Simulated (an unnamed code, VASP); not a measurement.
# Cross-check of MoS2 between VASP and the unnamed code, part 2 of 2

One calculation is typed for both programs; each brings its own data sets. How far apart do they land? Of the first pair: The structure shown is the start of the unnamed-code relaxation below; VASP solves that cell, so the two are compared at the walk's first step.

VASP 6.6.1 and the unnamed code.

So far: The structure; the unnamed code: relaxation, PBEsol with D3(BJ); VASP: single point, PBEsol with D3(BJ), start cell, pair 1.

## 3. VASP: single point, PBEsol with D3(BJ), start cell, pair 1 (continued)

Level of this step: PBEsol with D3(BJ), no spin polarisation; plane waves and PAW (Mo_sv, S) (VASP).

Numbers of over 12 decimals in the logs are rounded to 6 here.

OUTCAR, selected parts (step 3):

```text
ion  position               nearest neighbor table
   1  0.333  0.667  0.500-   2 2.42   3 2.42   2 2.42   3 2.42   2 2.42   3 2.42
   2  0.667  0.333  0.547-   1 2.42   1 2.42   1 2.42
   3  0.667  0.333  0.453-   1 2.42   1 2.42   1 2.42

  LATTYP: Found a hexagonal cell.
 ALAT       =     3.1850000000
 C/A-ratio  =    10.5180533752

 Subroutine GETGRP returns: Found 12 space group operations
 (whereof 12 operations were pure point group operations)

The static configuration has the point symmetry D_3h.

 Found     12 irreducible k-points:

   k-points           NKPTS =     12   k-points in BZ     NKDIM =     12   number of bands    NBANDS=     19

   dimension x,y,z NGX =    24 NGY =   24 NGZ =  224
   dimension x,y,z NGXF=    48 NGYF=   48 NGZF=  448

   ENCUT  =  400.0 eV  29.40 Ry    5.42 a.u.   5.19  5.19 54.63*2*pi/ulx,y,z

   NELECT =      26.0000    total number of electrons

 k-points in reciprocal lattice and weights: Automatic mesh
   0.00000000  0.00000000  0.00000000       0.012
   0.11111111  0.00000000  0.00000000       0.074
   0.22222222  0.00000000  0.00000000       0.074
   0.33333333  0.00000000  0.00000000       0.074
   0.44444444  0.00000000  0.00000000       0.074
   0.11111111  0.11111111  0.00000000       0.074
   0.22222222  0.11111111  0.00000000       0.148
   0.33333333  0.11111111  0.00000000       0.148
   0.44444444  0.11111111  0.00000000       0.074
   0.22222222  0.22222222  0.00000000       0.074
   0.33333333  0.22222222  0.00000000       0.148
   0.33333333  0.33333333  0.00000000       0.025

 dipolmoment           0.000000      0.000000      0.000000 electrons x Angstroem

 average (electrostatic) potential at core
       1 -84.9746       2 -94.8715       3 -94.8715

 E-fermi :  -2.7988

 k-point     1 :       0.0000    0.0000    0.0000
  band No.  band energies     occupation
    ...
      9      -6.1976      2.00000
     10      -5.4159      2.00000
     11      -5.0972      2.00000
     12      -5.0972      2.00000
     13      -3.6625      2.00000
     14      -0.8747      0.00000
     15      -0.8747      0.00000
     16      -0.6308      0.00000
     17      -0.6308      0.00000
     18       1.8427      0.00000
    ...

 k-point     2 :       0.1111    0.0000    0.0000
  band No.  band energies     occupation
    ...
      9      -6.0967      2.00000
     10      -6.0099      2.00000
     11      -5.3742      2.00000
     12      -4.7146      2.00000
     13      -3.7626      2.00000
     14      -1.0734      0.00000
     15      -1.0712      0.00000
     16      -0.8268      0.00000
     17      -0.5742      0.00000
     18       2.1637      0.00000
    ...

 k-point     3 :       0.2222    0.0000    0.0000
  band No.  band energies     occupation
    ...
      9      -6.9712      2.00000
     10      -5.9376      2.00000
     11      -5.5204      2.00000
     12      -4.8588      2.00000
     13      -4.2211      2.00000
     14      -1.4810      0.00000
     15      -1.2029      0.00000
     16      -0.8944      0.00000
     17       0.0013      0.00000
     18       2.8379      0.00000
    ...

 Edisp (eV)   -0.71619

  Total      -2.62551    -2.62551    -1.81833     0.00000     0.00000    -0.00000
  in kB     -14.29323   -14.29323    -9.89895     0.00000     0.00000    -0.00000
  external pressure =      -12.83 kB  Pullay stress =        0.00 kB

  energy-cutoff  :      400.00
  volume of cell :      294.30
      direct lattice vectors                 reciprocal lattice vectors
     3.185000000  0.000000000  0.000000000     0.313971743  0.181271664  0.000000000
    -1.592500000  2.758291000  0.000000000     0.000000000  0.362543328  0.000000000
     0.000000000  0.000000000 33.500000000     0.000000000  0.000000000  0.029850746

 POSITION                                       TOTAL-FORCE (eV/Angst)
 -----------------------------------------------------------------------------------
      0.00000      1.83886     16.75000         0.000000      0.000000      0.000000
      1.59250      0.91943     18.32000        -0.000000      0.000000     -0.543376
      1.59250      0.91943     15.18000        -0.000000      0.000000      0.543376
 -----------------------------------------------------------------------------------
    total drift:                               -0.000000     -0.000932     -0.000000

  FREE ENERGIE OF THE ION-ELECTRON SYSTEM (eV)
  ---------------------------------------------------
  free  energy   TOTEN  =       -24.1081119704 eV

  energy  without entropy=      -24.1081119704  energy(sigma->0) =      -24.10811197

 vacuum level on the upper side and lower side of the slab         2.315         2.315

 total charge
# of ion       s       p       d       tot
------------------------------------------
    1        2.290   6.215   3.931  12.436
    2        1.357   2.312   0.000   3.669
    3        1.357   2.312   0.000   3.669
--------------------------------------------------
tot          5.003  10.840   3.931  19.774

[... 3 further parts left out ...]
```

## 4. Comparison

Known differences besides the potentials themselves: the unnamed code cuts the interaction across the vacuum, VASP repeats the sheet with a dipole correction (LDIPOL); the cutoff is 420 eV in the unnamed code and 400 eV in VASP; the unnamed code makes its cores anew for this functional, VASP keeps those of its PBE data sets. Total energies have different zeros and are not compared.

Forces (eV/Å; atoms numbered as in POSCAR):

| atom | unnamed code x, y, z | VASP x, y, z |
| --- | --- | --- |
| Mo1 | 0.000, 0.000, 0.000 | 0.000, 0.000, 0.000 |
| S2 | 0.000, 0.000, -0.549 | 0.000, 0.000, -0.543 |
| S3 | 0.000, 0.000, 0.549 | 0.000, 0.000, 0.543 |

The forces differ by 2.7 meV/Å r.m.s., which is 1.1 % of the r.m.s. force of 0.256 eV/Å (both taken over all components). Where the cell holds vacuum, a pressure given here is an average over it and none of the material.

## 5. The unnamed code: relaxation, PBEsol with D3(BJ)

This run makes the geometry at which the two programs are then compared.

The structure compared here is the end of the unnamed-code relaxation.

This is the run of step 2 again, met here at its other cell.

## 6. VASP: single point, PBEsol with D3(BJ), relaxed cell, pair 2

The same cell, functional, mesh and smearing now go to VASP, with its own data sets.

INCAR

```
SYSTEM = MoS2
PREC = Accurate
ENCUT = 400
EDIFF = 1E-06
NELM = 120
ISMEAR = -1
SIGMA = 0.02
LREAL = .FALSE.
ALGO = Normal
GGA = PS
IVDW = 12
NBANDS = 19
LASPH = .TRUE.
LORBIT = 11
LWAVE = .FALSE.
LCHARG = .FALSE.
ISIF = 2
LDIPOL = .TRUE.
IDIPOL = 3
DIPOL = 0.5 0.5 0.5
LVHAR = .TRUE.
GGA_COMPAT = .FALSE.
EFERMI = MIDGAP
NELMDL = -8
KPAR = 2
```

POSCAR

```
MoS2
1.0
    3.1166866135      0.0000000000      0.0000000000
   -1.5583433068      2.6991297830      0.0000000000
    0.0000000000      0.0000000000     33.5000000000
Mo S
1 2
Direct
    0.3333333333      0.6666666667      0.5000000000
    0.6666666666      0.3333333334      0.5466967846
    0.6666666666      0.3333333334      0.4533032154
```

KPOINTS

```
Automatic mesh
0
Gamma
9 9 1
0 0 0
```

Potentials, in the order of the species: Mo_sv and S (PBE family, release 64).

The run is started by

```
> mpirun -np 2 vasp_std
```

Log:

```text
[banner, memory and clock lines left out]
running    2 mpi-ranks, on    1 nodes
[...]
[... a notice as in an earlier step ...]

 LDA part: xc-table for (Slater+PW92), standard interpolation
 POSCAR, INCAR and KPOINTS ok, starting setup
[...]
entering main loop
       N       E                     dE             d eps       ncg     rms          rms(c)
DAV:   1     0.135563046575E+03    0.13556E+03   -0.11767E+04   648   0.832E+02
DAV:   2    -0.120070552038E+02   -0.14757E+03   -0.14112E+03   640   0.195E+02
DAV:   3    -0.247172006873E+02   -0.12710E+02   -0.12667E+02   649   0.543E+01
DAV:   4    -0.248477449704E+02   -0.13054E+00   -0.13025E+00   600   0.632E+00
[...]
DAV:  24    -0.234168455820E+02   -0.33763E-05   -0.78251E-08   407   0.908E-04    0.159E-04
DAV:  25    -0.234168469597E+02   -0.13777E-05   -0.23527E-08   315   0.507E-04    0.189E-04
DAV:  26    -0.234168473907E+02   -0.43095E-06   -0.71924E-09   318   0.297E-04
   1 F= -.24166493E+02 E0= -.24166493E+02  d E =-.105678E-21
```

Parts of OUTCAR (step 6):

```text
 Edisp (eV)   -0.74965

  Total      -0.08904    -0.08904    -0.11893     0.00000     0.00000    -0.00000
  in kB      -0.50623    -0.50623    -0.67613     0.00000     0.00000    -0.00000
  external pressure =       -0.56 kB  Pullay stress =        0.00 kB

 POSITION                                       TOTAL-FORCE (eV/Angst)
 -----------------------------------------------------------------------------------
     -0.00000      1.79942     16.75000        -0.000000      0.000000      0.000000
      1.55834      0.89971     18.31434         0.000000      0.000000     -0.001671
      1.55834      0.89971     15.18566        -0.000000     -0.000000      0.001671
 -----------------------------------------------------------------------------------
    total drift:                                0.000001     -0.000001     -0.000000

  FREE ENERGIE OF THE ION-ELECTRON SYSTEM (eV)
  ---------------------------------------------------
  free  energy   TOTEN  =       -24.1664926868 eV

  energy  without entropy=      -24.1664926868  energy(sigma->0) =      -24.16649269

[... 1 part as in an earlier step ...]

[... 2 further parts left out ...]
[key lines of the parts left out:]
E-fermi :  -2.5521
```

## 7. Differences

The two programs side by side:

| quantity | unnamed code | VASP | difference |
| --- | --- | --- | --- |
| gap on the k mesh (eV) | 1.896 | 1.902 | -0.005 |

The largest component of a force difference here is 4 meV/Å. A gap on the mesh is an upper bound, since the band edges may lie between its points. Where the cell holds vacuum, a pressure given here is an average over it and none of the material.

## 8. Results

```json
{
 "r.m.s. force difference (single point, PBEsol with D3(BJ), start cell, pair 1)": "1.1 % of the r.m.s. force",
 "difference in gap on the k mesh (single point, PBEsol with D3(BJ), relaxed cell, pair 2)": "-0.0053 eV"
}
```

**Reading.** The r.m.s. force difference is 1.1 % of the r.m.s. force (single point, PBEsol with D3(BJ), start cell, pair 1), within the 3 % picked in this series as the mark of a large difference. Such differences can come from data sets, numerical settings and the points named under the comparisons, not from the functional's error against experiment.

[Lines on the potential files, build, host, timing and source positions are cut from VASP's logs without a mark.]

[Logs are printed without paths, hosts, clocks, repeated set-up lines and the standing remarks that a program may print on its own settings, such as how far it seeks lower states.]

[Hosts, paths, dates, database ids (printed as entryN), source tags and the programs' standing remarks are cut or masked in the printed files.]

[VASP runs that did not converge can be left out without a line of their own.]
